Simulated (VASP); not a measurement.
VASP runs on Hf (space group P6_3/mmc) share one base input (PBE GGA, plane waves, VASP's PBE PAW potentials (set 64)) and change the settings named in each case.

### INCAR
```
! general
SYSTEM  = Hf
PREC    = Accurate
ENCUT   = 300   ! plane-wave cut-off (eV)
LREAL   = .FALSE.   ! projection in real space or not
LASPH   = .TRUE.   ! aspherical one-centre terms

! electronic loop
EDIFF   = 1E-6   ! SCF stop (eV)
NELM    = 100   ! most electronic steps
ALGO    = Normal
LMAXMIX = 6   ! l cut-off of mixed one-centre charges

! smearing
ISMEAR  = 0
SIGMA   = 0.136

! functional
GGA     = PE

! ions
ISIF    = 2

! output
LWAVE   = .FALSE.
LCHARG  = .FALSE.
```

**POSCAR**
```
Hf
1.0
  3.2201540000   0.0000000000   0.0000000000
 -1.6100770000   2.7887350000   0.0000000000
  0.0000000000   0.0000000000   5.0889320000
Hf
2
Cart
 -0.0000016101   1.8591575962   1.2722330000
  1.6100786101   0.9295774038   3.8166990000
```

KPOINTS:
```
Automatic mesh
0
Gamma
16 16 9
0 0 0
```

POTCAR, in this order: Hf_pv (PBE.64 set). Program: vasp_std.

Q: The input is changed, and against the base run the pressure drops by 4.23 GPa. What was changed between the two runs?
A. GGA = PS
B. GGA_COMPAT = .FALSE., LNONCOLLINEAR = .TRUE., LSORBIT = .TRUE., MAGMOM = 0.0 0.0 0.0 0.0 0.0 0.0, program vasp_ncl
C. KPOINTS 3×3×2 Γ-centred mesh

A: A, GGA = PS

At this cut-off the stress carries a Pulay error, which pulls relaxed volumes low.

The structure comes from a computed database's Hf entry; how it stands against other phases isn't given here. The cell was not relaxed at this level, and it may have been scaled.
